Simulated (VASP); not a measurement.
# CaSb2: structure and properties in VASP, part 2 of 6

How well does rev-vdW-DF2 reproduce what experiment finds for CaSb2? The cell is relaxed first, and properties follow on it. The start is a computed cell from the Materials Project.

VASP 6.6.1, plane waves and PAW; the level of theory is named at each step.

Still holding for the runs below: The k-mesh is coarse for a metal.

So far. Step 2 (Full relaxation (rev-vdW-DF2)): It ends with a largest force of 0.009 eV/Å and a pressure of -0.02 GPa.

**3. Second relaxation**

Level of this step: rev-vdW-DF2; plane waves and PAW (Ca_sv, Sb) (VASP).

The basis stayed that of the start cell while the cell moved. A rerun from the cell reached resets it; the error of the finite cutoff stays.

File INCAR:

```
SYSTEM = CaSb2
PREC = Accurate
ENCUT = 400
EDIFF = 1E-06
NELM = 100
ISMEAR = 0
SIGMA = 0.05
LREAL = .FALSE.
ALGO = Normal
GGA = MK
AGGAC = 0
LUSE_VDW = .TRUE.
PARAM1 = 0.1234
PARAM2 = 0.711357
ZAB_VDW = -1.8867
LASPH = .TRUE.
NBANDS = 26
LORBIT = 11
LWAVE = .FALSE.
LCHARG = .FALSE.
KPAR = 4
IBRION = 2
NSW = 60
ISIF = 3
EDIFFG = -0.01
```

File POSCAR:

```
CaSb2
1.0
    4.6133572544      0.0000000000     -0.0372027754
    0.0000000000      4.3505645166      0.0000000000
   -2.0632943175      0.0000000000      8.4712072377
Ca Sb
2 4
Direct
    0.4132581251      0.2500000000      0.2961817888
    0.5867418749      0.7500000000      0.7038182112
    0.7904648629      0.2500000000      0.0189481984
    0.2095351371      0.7500000000      0.9810518016
    0.0497974111      0.2500000000      0.6232891444
    0.9502025889      0.7500000000      0.3767108556
```

File KPOINTS:

```
Automatic mesh
0
Gamma
5 5 3
0 0 0
```

Potentials, in the order of the species: Ca_sv and Sb (PBE family, release 64).

Run with:

```
$ mpirun -np 4 vasp_std
```

What it wrote:

```text
[banner, memory and clock lines left out]
running    4 mpi-ranks, on    1 nodes
 distrk:  each k-point on    1 cores,    4 groups
 distr:  one band on    1 cores,    1 groups

 POSCAR found type information on POSCAR CaSb
 POSCAR found :  2 types and       6 ions
 [... a notice as in an earlier step ...]

 [... a notice as in an earlier step ...]

 LDA part: xc-table for (Slater+PW92), standard interpolation
 POSCAR, INCAR and KPOINTS ok, starting setup
 FFT: planning ... GRIDC
 FFT: planning ... GRID_SOFT
 FFT: planning ... GRID
 WAVECAR not read
 entering main loop
       N       E                     dE             d eps       ncg     rms          rms(c)
DAV:   1     0.275657062149E+03    0.27566E+03   -0.15002E+04  1272   0.109E+03
DAV:   2     0.715051430540E+01   -0.26851E+03   -0.26497E+03  1382   0.306E+02
DAV:   3    -0.123034920872E+02   -0.19454E+02   -0.19172E+02  2054   0.662E+01
DAV:   4    -0.134696259900E+02   -0.11661E+01   -0.11626E+01  1976   0.143E+01
DAV:   5    -0.135229856618E+02   -0.53360E-01   -0.53349E-01  1896   0.252E+00    0.620E+00
DAV:   6    -0.133883688703E+02    0.13462E+00   -0.30775E-01  1720   0.300E+00    0.383E+00
DAV:   7    -0.133722411975E+02    0.16128E-01   -0.22322E-01  1688   0.286E+00    0.424E-01
DAV:   8    -0.133690939202E+02    0.31473E-02   -0.27597E-02  1574   0.963E-01    0.193E-01
DAV:   9    -0.133692992737E+02   -0.20535E-03   -0.41247E-03  2080   0.297E-01    0.545E-02
DAV:  10    -0.133692950662E+02    0.42075E-05   -0.46827E-04  1672   0.130E-01    0.242E-02
DAV:  11    -0.133693269412E+02   -0.31875E-04   -0.52990E-05  1696   0.449E-02    0.619E-03
DAV:  12    -0.133693276264E+02   -0.68516E-06   -0.36740E-06  1632   0.979E-03
   1 F= -.13369328E+02 E0= -.13368622E+02  d E =-.133693E+02
 curvature:   0.00 expect dE= 0.000E+00 dE for cont linesearch  0.000E+00
 trial: gam= 0.00000 g(F)=  0.146E-04 g(S)=  0.230E-04 ort = 0.000E+00 (trialstep = 0.100E+01)
 search vector abs. value=  0.376E-04
 reached required accuracy - stopping structural energy minimisation
```

Elapsed: 36 s, on 4 MPI ranks of Intel Xeon 6975P-C (Granite Rapids), shared host; peak memory 2.1 GiB; 2.3 min of CPU time.

Parts of OUTCAR (step 3):

```text
  LATTYP: Found a simple monoclinic cell.
 ALAT       =     4.6135072562
 B/A-ratio  =     0.9430058901
 C/A-ratio  =     1.8898552494
 COS(beta)  =    -0.2444743718

 Found     24 irreducible k-points:

   dimension x,y,z NGX =    30 NGY =   28 NGZ =   60
   dimension x,y,z NGXF=    60 NGYF=   56 NGZF=  120

   ENCUT  =  400.0 eV  29.40 Ry    5.42 a.u.   7.52  7.09 14.22*2*pi/ulx,y,z

   NELECT =      40.0000    total number of electrons

 E-fermi :   6.4459

 k-point     1 :       0.0000    0.0000    0.0000
  band No.  band energies     occupation
    ...
     15       3.4369      2.00000
     16       4.1551      2.00000
     17       4.1603      2.00000
     18       4.2101      2.00000
     19       5.7743      2.00000
     20       6.7374      0.00000
     21       6.9559      0.00000
     22       7.2819      0.00000
     23       7.7445      0.00000
     24       7.8678      0.00000
    ...

 k-point     2 :       0.2000    0.0000   -0.0000
  band No.  band energies     occupation
    ...
     16       4.0970      2.00000
     17       4.3026      2.00000
     18       4.3613      2.00000
     19       5.4265      2.00000
     20       6.2185      2.00000
     21       6.7920      0.00000
     22       6.8903      0.00000
     23       8.0170      0.00000
     24       8.4206      0.00000
     25       8.6131      0.00000
    ...

Total vdW correction in eV:      7.5960974

  Total       -0.0131861     -0.0513736     -0.0037324      0.0000000      0.0000000      0.0040028
  in kB       -0.1245011     -0.4850614     -0.0352405      0.0000000      0.0000000      0.0377938
  external PRESSURE =      -0.2149344 kB  Pullay stress =       0.0000000 kB

  energy-cutoff  :      400.00
  volume of cell :      169.69
      direct lattice vectors                 reciprocal lattice vectors
     4.613357254  0.000000000 -0.037202775     0.217188472  0.000000000  0.052899631
     0.000000000  4.350564517  0.000000000     0.000000000  0.229855228  0.000000000
    -2.063294318  0.000000000  8.471207238     0.000953821  0.000000000  0.118279247

 POSITION                                       TOTAL-FORCE (eV/Angst)
 -----------------------------------------------------------------------------------
      1.29540      1.08764      2.49364         0.005480     -0.000000      0.007332
      1.25467      3.26292      5.94036        -0.005480      0.000000     -0.007332
      3.60760      1.08764      0.13111         0.002339      0.000000      0.004025
     -1.05754      3.26292      8.30290        -0.002339      0.000000     -0.004025
     -1.05630      1.08764      5.27816        -0.004913      0.000000      0.004638
      3.60636      3.26292      3.15585         0.004913      0.000000     -0.004638
 -----------------------------------------------------------------------------------
    total drift:                                0.000000     -0.000000      0.000000

  FREE ENERGIE OF THE ION-ELECTRON SYSTEM (eV)
  ---------------------------------------------------
  free  energy   TOTEN  =       -13.3693276264 eV

  energy  without entropy=      -13.3679157180  energy(sigma->0) =      -13.36862167

Total vdW correction in eV:      7.5960522

[... 5 parts as in an earlier step ...]

[... 7 further parts left out ...]
```

CONTCAR:

```
CaSb2
   1.00000000000000
     4.6133572544000003    0.0000000000000000   -0.0372027754000000
     0.0000000000000000    4.3505645166000004    0.0000000000000000
    -2.0632943175000000    0.0000000000000000    8.4712072376999998
  Ca              Sb
     2     4
Direct
     0.4132581251000005    0.2500000000000000    0.2961817887999985
     0.5867418748999995    0.7500000000000000    0.7038182112000015
     0.7904648629000022    0.2500000000000000    0.0189481983999968
     0.2095351370999978    0.7500000000000000    0.9810518016000032
     0.0497974111000019    0.2500000000000000    0.6232891443999975
     0.9502025888999981    0.7500000000000000    0.3767108556000025
```

Little changed from the start: no atom moved by 0.005 Å and no cell edge by 0.1 %.

This step gave:

```yaml
pressure: -0.02149 GPa
scf_cycles_over_all_ionic_steps: 12
```

It ends with a largest force of 0.009 eV/Å and a pressure of -0.02 GPa. The volume moved by under 0.01 %: the run met its threshold at the first step.

**4. Single point with fields (rev-vdW-DF2)**

The relaxed cell gets a fresh self-consistent run, on a basis set for its own volume, to fix the density and to check the remaining stress.

Changes to INCAR since step 3:

```diff
@@ -19,7 +19,5 @@
 LWAVE = .FALSE.
-LCHARG = .FALSE.
-KPAR = 4
-IBRION = 2
-NSW = 60
-ISIF = 3
-EDIFFG = -0.01
+LCHARG = .TRUE.
+ISIF = 2
+LELF = .TRUE.
+LVHAR = .TRUE.
```

POSCAR is that of step 3.

KPOINTS is that of step 3.

Run with:

```
$ mpirun -np 4 vasp_std
```

What it wrote:

```text
[banner, memory and clock lines left out]
running    4 mpi-ranks, on    1 nodes
 distrk:  each k-point on    4 cores,    1 groups
 distr:  one band on    1 cores,    4 groups

 POSCAR found type information on POSCAR CaSb
 POSCAR found :  2 types and       6 ions
 [... a notice as in an earlier step ...]

 [... a notice as in an earlier step ...]

 LDA part: xc-table for (Slater+PW92), standard interpolation
|                                                                             |
|           W    W    AA    RRRRR   N    N  II  N    N   GGGG   !!!           |
|           W    W   A  A   R    R  NN   N  II  NN   N  G    G  !!!           |
|           W    W  A    A  R    R  N N  N  II  N N  N  G       !!!           |
|           W WW W  AAAAAA  RRRRR   N  N N  II  N  N N  G  GGG   !            |
|           WW  WW  A    A  R   R   N   NN  II  N   NN  G    G                |
|           W    W  A    A  R    R  N    N  II  N    N   GGGG   !!!           |
|                                                                             |
|     The number of bands has been changed from the values supplied in        |
|     The orbitals not found in the WAVECAR file will be initialized with     |
|     random numbers, which is usually adequate. For correlated               |
|     calculations, however, you should redo the groundstate calculation.     |
|     I found NBANDS = 26. Now, NBANDS = 28.                                  |
|                                                                             |

 POSCAR, INCAR and KPOINTS ok, starting setup
 FFT: planning ... GRIDC
 FFT: planning ... GRID_SOFT
 FFT: planning ... GRID
 WAVECAR not read
 entering main loop
       N       E                     dE             d eps       ncg     rms          rms(c)
DAV:   1     0.263239174370E+03    0.26324E+03   -0.14807E+04  1376   0.101E+03
DAV:   2     0.603824866553E+01   -0.25720E+03   -0.25246E+03  1496   0.281E+02
DAV:   3    -0.123174077839E+02   -0.18356E+02   -0.18081E+02  2200   0.612E+01
DAV:   4    -0.134720537994E+02   -0.11546E+01   -0.11496E+01  2088   0.132E+01
DAV:   5    -0.135230538460E+02   -0.51000E-01   -0.50989E-01  2016   0.239E+00    0.620E+00
DAV:   6    -0.133883350060E+02    0.13472E+00   -0.28540E-01  1828   0.278E+00    0.384E+00
DAV:   7    -0.133722931055E+02    0.16042E-01   -0.21704E-01  1808   0.267E+00    0.421E-01
DAV:   8    -0.133690792146E+02    0.32139E-02   -0.27223E-02  1724   0.913E-01    0.193E-01
DAV:   9    -0.133692982005E+02   -0.21899E-03   -0.40151E-03  2192   0.279E-01    0.550E-02
DAV:  10    -0.133692953613E+02    0.28391E-05   -0.46588E-04  1816   0.123E-01    0.243E-02
DAV:  11    -0.133693269915E+02   -0.31630E-04   -0.52125E-05  1752   0.420E-02    0.661E-03
DAV:  12    -0.133693276335E+02   -0.64194E-06   -0.38422E-06  1724   0.938E-03
   1 F= -.13369328E+02 E0= -.13368622E+02  d E =-.141192E-02
```

Wall time 16 s (4 MPI ranks); peak memory 1.1 GiB; 63 s of CPU time.

Parts of OUTCAR (step 4):

```text
 Found     24 irreducible k-points:

   k-points           NKPTS =     24   k-points in BZ     NKDIM =     24   number of bands    NBANDS=     28

   NELECT =      40.0000    total number of electrons

 E-fermi :   6.4459

 k-point     2 :       0.2000    0.0000   -0.0000
  band No.  band energies     occupation
    ...
     16       4.0970      2.00000
     17       4.3027      2.00000
     18       4.3613      2.00000
     19       5.4265      2.00000
     20       6.2185      2.00000
     21       6.7920      0.00000
     22       6.8903      0.00000
     23       8.0170      0.00000
     24       8.4206      0.00000
     25       8.6131      0.00000
    ...

 k-point     3 :       0.4000    0.0000    0.0000
  band No.  band energies     occupation
    ...
     17       4.4840      2.00000
     18       4.8328      2.00000
     19       5.3637      2.00000
     20       6.0942      2.00000
     21       6.2285      2.00000
     22       7.0862      0.00000
     23       7.2919      0.00000
     24       7.3467      0.00000
     25       8.9045      0.00000
     26       9.0886      0.00000
    ...

Total vdW correction in eV:      7.5960948

  Total       -0.0131248     -0.0513087     -0.0037019      0.0000000      0.0000000      0.0039807
  in kB       -0.1239219     -0.4844480     -0.0349528      0.0000000      0.0000000      0.0375855
  external PRESSURE =      -0.2144409 kB  Pullay stress =       0.0000000 kB

 POSITION                                       TOTAL-FORCE (eV/Angst)
 -----------------------------------------------------------------------------------
      1.29540      1.08764      2.49364         0.005457     -0.000000      0.007308
      1.25467      3.26292      5.94036        -0.005457     -0.000000     -0.007308
      3.60760      1.08764      0.13111         0.002321     -0.000000      0.004017
     -1.05754      3.26292      8.30290        -0.002321      0.000000     -0.004017
     -1.05630      1.08764      5.27816        -0.004913     -0.000000      0.004631
      3.60636      3.26292      3.15585         0.004913     -0.000000     -0.004631
 -----------------------------------------------------------------------------------
    total drift:                                0.000000     -0.000000      0.000000

  FREE ENERGIE OF THE ION-ELECTRON SYSTEM (eV)
  ---------------------------------------------------
  free  energy   TOTEN  =       -13.3693276335 eV

  energy  without entropy=      -13.3679157184  energy(sigma->0) =      -13.36862168

Total vdW correction in eV:      7.5960467

 total charge
# of ion       s       p       d       tot
------------------------------------------
    1        2.030   5.834   0.290   8.155
    2        2.030   5.834   0.290   8.155
    3        1.199   1.200   0.027   2.426
    4        1.199   1.200   0.027   2.426
    5        1.190   1.242   0.025   2.457
    6        1.190   1.242   0.025   2.457
--------------------------------------------------
tot          8.838  16.553   0.684  26.075

[... 11 parts as in an earlier step ...]

[... 2 further parts left out ...]
```

This step gave:

```yaml
scf_cycles: 12
bands: 28
pressure: -0.02144 GPa
```

Valence electrons inside each PAW sphere by angular momentum. Sphere charges, by row:

| atom | s (e) | p (e) | d (e) | tot (e) |
| --- | --- | --- | --- | --- |
| Ca1 | 2.03 | 5.834 | 0.29 | 8.155 |
| Ca2 | 2.03 | 5.834 | 0.29 | 8.155 |
| Sb3 | 1.199 | 1.2 | 0.027 | 2.426 |
| Sb4 | 1.199 | 1.2 | 0.027 | 2.426 |
| Sb5 | 1.19 | 1.242 | 0.025 | 2.457 |
| Sb6 | 1.19 | 1.242 | 0.025 | 2.457 |

ELF in the ac plane at fractional y = 0.250, with atoms of Ca and Sb within 0.2 Å of it. It is the smooth field of the valence electrons, not physical close to the nuclei.

Values, 24 rows by 14 columns, each cell a mean:
```
0.57 0.35 0.18 0.08 0.07 0.14 0.41 0.75 0.85 0.84 0.79 0.75 0.75 0.71
0.39 0.20 0.09 0.05 0.05 0.13 0.39 0.74 0.86 0.89 0.88 0.84 0.78 0.64
0.19 0.09 0.06 0.04 0.05 0.11 0.31 0.66 0.83 0.88 0.87 0.80 0.64 0.41
0.12 0.11 0.11 0.11 0.10 0.10 0.19 0.44 0.65 0.73 0.69 0.54 0.34 0.18
0.32 0.38 0.41 0.39 0.31 0.21 0.16 0.22 0.33 0.39 0.33 0.24 0.20 0.23
0.71 0.74 0.75 0.75 0.67 0.49 0.28 0.16 0.15 0.16 0.19 0.30 0.46 0.62
0.83 0.82 0.84 0.87 0.86 0.75 0.49 0.20 0.13 0.19 0.41 0.67 0.81 0.85
0.77 0.75 0.82 0.89 0.90 0.83 0.59 0.24 0.18 0.35 0.69 0.86 0.89 0.86
0.63 0.63 0.79 0.89 0.90 0.82 0.56 0.23 0.24 0.52 0.81 0.90 0.89 0.81
0.59 0.64 0.79 0.87 0.86 0.74 0.45 0.21 0.30 0.60 0.83 0.88 0.86 0.75
0.64 0.69 0.77 0.80 0.74 0.57 0.30 0.18 0.31 0.58 0.77 0.82 0.80 0.71
0.63 0.65 0.67 0.64 0.51 0.31 0.14 0.11 0.21 0.43 0.62 0.69 0.69 0.65
0.49 0.48 0.44 0.34 0.17 0.07 0.04 0.04 0.06 0.16 0.35 0.46 0.49 0.49
0.30 0.27 0.21 0.10 0.07 0.15 0.26 0.24 0.11 0.06 0.13 0.25 0.29 0.31
0.17 0.14 0.07 0.08 0.36 0.62 0.70 0.67 0.44 0.11 0.06 0.12 0.17 0.18
0.11 0.07 0.05 0.32 0.68 0.70 0.66 0.72 0.63 0.21 0.04 0.08 0.12 0.13
0.10 0.05 0.11 0.57 0.70 0.55 0.51 0.69 0.63 0.20 0.04 0.09 0.13 0.13
0.17 0.07 0.15 0.62 0.71 0.63 0.64 0.73 0.47 0.10 0.09 0.21 0.25 0.25
0.41 0.16 0.10 0.43 0.69 0.73 0.70 0.48 0.15 0.14 0.40 0.57 0.61 0.58
0.68 0.38 0.12 0.12 0.28 0.33 0.24 0.10 0.21 0.53 0.78 0.83 0.84 0.81
0.79 0.59 0.28 0.09 0.05 0.05 0.07 0.24 0.59 0.82 0.88 0.89 0.89 0.87
0.78 0.64 0.40 0.18 0.09 0.09 0.19 0.53 0.78 0.86 0.86 0.84 0.84 0.83
0.72 0.59 0.38 0.19 0.11 0.13 0.30 0.66 0.82 0.83 0.76 0.69 0.71 0.75
0.66 0.50 0.29 0.14 0.09 0.14 0.37 0.72 0.82 0.80 0.68 0.59 0.65 0.71
```
Columns run along a (4.6 Å), rows up along c (8.7 Å). Atoms in or near the plane, at fractional coordinates: Ca at (0.41, 0.30), Sb at (0.79, 0.02), Sb at (0.05, 0.62).

Electrostatic potential energy in the ac plane at fractional y = 0.250, with atoms of Ca and Sb within 0.2 Å of it. With pseudopotentials it is smooth inside the atoms' cores, unlike the true potential.

Ten even steps from '_' (-86 eV) to '@' (3 eV), each cell a mean:
```
@@@@@@@@@@@@@@@@**--____::**
@@@@@@@@@@@@@@@@%%**==++##%%
@@@@@@@@@@@@@@@@@@@@%%%%@@@@
@@@@@@@@@@@@@@@@@@@@@@@@@@@@
@@@@@@@@@@@@@@@@@@@@@@@@@@@@
@@%%@@@@@@@@@@@@@@@@@@@@@@@@
++==++##@@@@@@@@@@@@@@@@@@%%
..__..++%%@@@@@@@@@@@@@@##==
______++%%@@@@@@@@@@@@@@++..
____::**@@@@@@@@@@@@@@%%++__
::--**%%@@@@@@@@@@@@@@%%**--
##%%@@@@@@@@@@@@@@@@@@@@%%##
@@@@@@@@@@@@@@@@@@@@@@@@@@@@
@@@@@@@@@@@@%%%%@@@@@@@@@@@@
@@@@@@@@%%######%%@@@@@@@@@@
@@@@@@%%##******##%%@@@@@@@@
@@@@@@%%**++++**##%%@@@@@@@@
@@@@@@##**++++##%%@@@@@@@@@@
@@@@@@%%######%%@@@@@@@@@@@@
@@@@@@@@%%%%%%@@@@@@@@@@@@@@
@@@@@@@@@@@@@@@@@@@@%%####%%
%%@@@@@@@@@@@@@@@@##==::::++
##@@@@@@@@@@@@@@%%==______--
%%@@@@@@@@@@@@@@**::______--
```
Columns run along a (4.6 Å; values clipped at the 3rd and 97th percentile), rows up along c (8.7 Å). Atoms in or near the plane, at fractional coordinates: Ca at (0.41, 0.30), Sb at (0.79, 0.02), Sb at (0.05, 0.62).

Valence density in the ac plane at fractional y = 0.250, with atoms of Ca and Sb within 0.2 Å of it. It is the smooth field of the valence electrons, not physical close to the nuclei.

Ten steps, logarithmic in the rise over the least value, from '_' (-0.3 e/Å³) to '@' (6.1 e/Å³), each cell a mean:
```
====--------====++++======++
====--------======++++++++==
==------------==============
--------------==============
==========--------==========
============----------======
++++++++======------======++
======++++====------====++++
....==++++====----======++==
::--==++====------====++++==
====++======------======++==
==========--------==========
========------------========
======--============--======
------==++**##**++==--------
----==++##%%@@%%**==--------
----==**%%@@@@@@**==--------
----==**%%@@@@%%++==--------
======++######++============
==========++================
====================++++++++
======--------====++++====++
++====------====++++==::--==
======------====++==::__--==
```
Columns run along a (4.6 Å), rows up along c (8.7 Å). Atoms in or near the plane, at fractional coordinates: Ca at (0.41, 0.30), Sb at (0.79, 0.02), Sb at (0.05, 0.62).

In this run the pressure is -0.02 GPa, small enough to go on.

(Part 2 of 6 ends here.)

[Lines on the potential files, build, host, timing and source positions are cut from VASP's logs without a mark.]

[Logs are printed without paths, hosts, clocks, repeated set-up lines and the standing remarks that a program may print on its own settings, such as how far it seeks lower states.]

[Hosts, paths, dates, database ids (printed as entryN), source tags and the programs' standing remarks are cut or masked in the printed files.]

[A measured line is paired with the nearest computed mode of its activity, which favours agreement.]

[In band tables of VASP the shares of atoms and orbitals are scaled to a sum of 1 inside the atoms' spheres.]
